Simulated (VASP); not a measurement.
Output of a VASP run:

OSZICAR:
```
       N       E                     dE             d eps       ncg     rms          rms(c)
DAV:   1     0.216515613936E+03    0.21652E+03   -0.11867E+04   896   0.149E+03
DAV:   2     0.533056042446E+01   -0.21119E+03   -0.20913E+03   984   0.377E+02
DAV:   3    -0.171023650610E+02   -0.22433E+02   -0.21874E+02  1456   0.110E+02
DAV:   4    -0.177271668097E+02   -0.62480E+00   -0.62463E+00  1160   0.190E+01
DAV:   5    -0.177506060619E+02   -0.23439E-01   -0.23438E-01  1456   0.319E+00    0.136E+01
DAV:   6    -0.150319869024E+02    0.27186E+01   -0.59831E+01  1272   0.537E+01    0.151E+01
DAV:   7    -0.137740974232E+02    0.12579E+01   -0.45169E+01  1304   0.441E+01    0.660E+00
DAV:   8    -0.131760419505E+02    0.59806E+00   -0.40967E+00  1192   0.152E+01    0.292E+00
DAV:   9    -0.132962101231E+02   -0.12017E+00   -0.80165E-01  1320   0.555E+00    0.296E+00
DAV:  10    -0.132072568968E+02    0.88953E-01   -0.13401E+00  1272   0.781E+00    0.827E-01
DAV:  11    -0.131990157206E+02    0.82412E-02   -0.13660E-01  1208   0.267E+00    0.300E-01
DAV:  12    -0.131983582320E+02    0.65749E-03   -0.10320E-02  1136   0.799E-01    0.885E-02
DAV:  13    -0.131984112638E+02   -0.53032E-04   -0.17624E-03  1176   0.328E-01    0.540E-02
DAV:  14    -0.131983634299E+02    0.47834E-04   -0.53629E-04  1192   0.168E-01    0.151E-02
DAV:  15    -0.131983657038E+02   -0.22739E-05   -0.95609E-06   952   0.269E-02    0.126E-02
DAV:  16    -0.131983642974E+02    0.14063E-05   -0.14574E-05  1104   0.276E-02    0.236E-03
DAV:  17    -0.131983643944E+02   -0.97012E-07   -0.31555E-07   536   0.512E-03
   1 F= -.13198364E+02 E0= -.13198363E+02  d E =-.131984E+02
       N       E                     dE             d eps       ncg     rms          rms(c)
DAV:   1    -0.131984370041E+02   -0.72707E-04   -0.46527E-03   896   0.651E-01    0.488E-02
DAV:   2    -0.131984451798E+02   -0.81757E-05   -0.71878E-04  1064   0.183E-01    0.395E-02
DAV:   3    -0.131984238214E+02    0.21358E-04   -0.24325E-04  1240   0.114E-01    0.221E-02
DAV:   4    -0.131984193555E+02    0.44659E-05   -0.13310E-05  1112   0.305E-02    0.916E-03
DAV:   5    -0.131984184898E+02    0.86568E-06   -0.31225E-06   952   0.134E-02
   2 F= -.13198418E+02 E0= -.13198417E+02  d E =-.540954E-04
```

OUTCAR:
```
------------------------ aborting loop because EDIFF is reached ----------------------------------------
  FORCE on cell =-STRESS in cart. coord.  units (eV):
  Direction    XX          YY          ZZ          XY          YZ          ZX
  --------------------------------------------------------------------------------------
  Total        0.0261079      0.0261079      0.0242573      0.0000000     -0.0000000     -0.0000000
  in kB        0.6573287      0.6573289      0.6107356      0.0000000     -0.0000000     -0.0000000
  external PRESSURE =       0.6417977 kB  Pullay stress =       0.0000000 kB
  volume of cell :       63.64
      direct lattice vectors                 reciprocal lattice vectors
     1.760031765 -3.048464846 -0.000000000     0.284085782 -0.164016981  0.000000000
     1.760031765  3.048464846  0.000000000     0.284085782  0.164016981 -0.000000000
     0.000000000  0.000000000  5.930189694     0.000000000 -0.000000000  0.168628670
  FREE ENERGIE OF THE ION-ELECTRON SYSTEM (eV)
  ---------------------------------------------------
  free  energy   TOTEN  =       -13.1984184898 eV

  energy  without entropy=      -13.1984159107  energy(sigma->0) =      -13.19841720

 reached required accuracy - stopping structural energy minimisation
```
(Selected blocks of OUTCAR.)

### POSCAR
```
TiS2
1
    1.7596713252    -3.0478405469     0.0000000000
    1.7596713252     3.0478405469    -0.0000000000
   -0.0000000000    -0.0000000000     5.9331283617
Ti S
1 2
Direct
  0.0000000000   0.0000000000   0.0000000000
  0.3333330000   0.6666670000   0.2388654663
  0.6666670000   0.3333330000   0.7611345337
```

Task: Reconstruct the remaining input files.

Result: One answer among several that fit: the input of the run itself, vdW-DF2, plane waves, VASP's PBE PAW potentials (set 64).

### INCAR
```
AGGAC  =  0.0
ALGO  =  Normal
EDIFF  =  1E-6
EDIFFG  =  -0.02
ENCUT  =  520
GGA  =  ML
IBRION  =  2
ISIF  =  3
ISMEAR  =  0
LASPH  =  .True.
LCHARG  =  .False.
LMAXMIX  =  4
LREAL  =  .False.
LUSE_VDW  =  .True.
LWAVE  =  .False.
NELM  =  100
NSW  =  60
PREC  =  Accurate
SIGMA  =  0.05
SYSTEM  =  TiS2
ZAB_VDW  =  -1.8867
```

**KPOINTS**
```
kpoints
0
G
  7 7 4
```

POTCAR, in this order: Ti_sv S (PBE.64 set). Program: vasp_std.

The compound is TiS2 in the 1T layered structure. This run relaxes it. Symmetry was kept, so distortions that lower it aren't found. The start is the result of an earlier pass.
